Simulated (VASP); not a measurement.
Data:

```
PbTiO3
1.0
    3.96905     0.00000     0.00000
    0.00000     3.96905     0.00000
    0.00000     0.00000     3.96905
Ti Pb O
1 1 3
Direct
  0.50000   0.50000   0.50000
  0.00000   0.00000   0.00000
  0.50000   0.00000   0.50000
  0.00000   0.50000   0.50000
  0.50000   0.50000   0.00000
```

Method: PBE GGA, VASP's PBE PAW potentials (set 64) (plane waves; VASP). Settings: 400 eV cut-off, 6×6×6 Γ-centred mesh, Gaussian smearing of 0.010 eV, potentials Ti_sv Pb_d O.

At this cut-off the stress carries a Pulay error, which pulls relaxed volumes low. Energy and stress use the plane-wave basis of the starting cell.

Problem. The ions, cell shape and volume are relaxed. What does this cell relax into?

Solution. 
```
PbTiO3
1.0
    3.93784     0.00000     0.00000
    0.00000     3.93784     0.00000
    0.00000     0.00000     3.93784
Ti Pb O
1 1 3
Direct
  0.50000   0.50000   0.50000
  0.00000   0.00000   0.00000
  0.50000   0.00000   0.50000
  0.00000   0.50000   0.50000
  0.50000   0.50000   0.00000
```
Space group Pm-3m (221), at a tolerance of 0.03 Å.

Problem. How do energy and volume change from the first to the last step?

Solution. The energy (σ→0) changes by -4.7 meV/atom and the volume by -2.3 %, in 3 ionic steps.

The structure comes from a computed database's TiPbO3 entry (Pm-3m); how it stands against other phases isn't given here. This run relaxes it. Symmetry was kept, so distortions that lower it aren't found. The run is one of a series of settings (EDIFFG = -0.01, IBRION = 2, ISIF = 3, NSW = 50 against the base run), some of them coarse on purpose.
